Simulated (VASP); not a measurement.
Calculation: r2SCAN meta-GGA, VASP's PBE PAW potentials (set 64) (plane waves; VASP). For the first row: Run with 520 eV cut-off, 16×16×16 Γ-centred mesh, tetrahedra with Blöchl corrections, potentials Nb_sv C.

```json
[
 {"system": "NbC (rock salt)", "energy (eV/atom)": "-18.0368"},
 {"system": "Nb (bcc)", "energy (eV/atom)": "-24.8407"},
 {"system": "C (graphite)", "energy (eV/atom)": "-9.9387"}
]
```

The references are the elements' solids at the same level; no temperature or zero-point terms are added.

Q: What is the formation energy per atom of NbC?

A: The references average (1×(-24.8407) + 1×(-9.9387))/2 = -17.3897 eV, so the formation energy is -18.0368 − (-17.3897) = -0.647 eV/atom.
